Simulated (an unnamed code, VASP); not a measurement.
One calculation of SbP, two programs

```xyz
2
Lattice="3.7015 0.0000 0.0000 -1.8507 3.2056 0.0000 0.0000 0.0000 28.0000" Properties=species:S:1:pos:R:3 pbc="T T T"
P     0.0000    2.1371   14.7196
Sb    1.8507    1.0685   13.2804
```

The cell was built by a generator and needn't be a form met in nature.

Alike in both runs: functional PBE; dispersion D3(BJ); k mesh 6 × 6 × 1; occupations gaussian, width 0.1 eV; no spin polarisation.

The unnamed code relaxed the structure, and its values are those at the end. VASP's run is a single point on that final structure, the one shown.

|  | VASP | unnamed code |
| --- | --- | --- |
| version | VASP 6.6.1 | unnamed code |
| potentials or method | VASP PAW PBE potentials, release 64 (P, Sb) | scalar-relativistic, plane waves, PAW |
| plane-wave cutoff (eV) | 520 | 420 |
| valence electrons in the cell | 10 | 20 |

VASP gave:

```
gap on the k mesh at the Fermi level (eV) : 1.69
least direct gap on the mesh (eV)         : 2.20
rms of the force components (eV/Å)        : 0.030
```

Which values does the unnamed code return?

gap on the k mesh at the Fermi level (eV): 1.68; least direct gap on the mesh (eV): 2.21; rms of the force components (eV/Å): 0.000.

The two sets of potentials don't hold the same shells in valence.

Caveats: spin-orbit coupling is left out, which moves the levels of the heavy elements. A hybrid or GW would open this gap; PBE tends to underestimate it.

Run times:

- unnamed code: 18 s of wall time on 1 thread of an AMD EPYC 7B13 (Zen 3), started by `dft run input.yaml --threads 1 --pin off --max-ram 3072MiB --backend cpu --events-out ev --progress --plain --runs-dir out`.

Each time is that of a single run on a shared host, so it is rough. The unnamed code's time covers its whole relaxation, of 6 steps. The unnamed code was a development build.
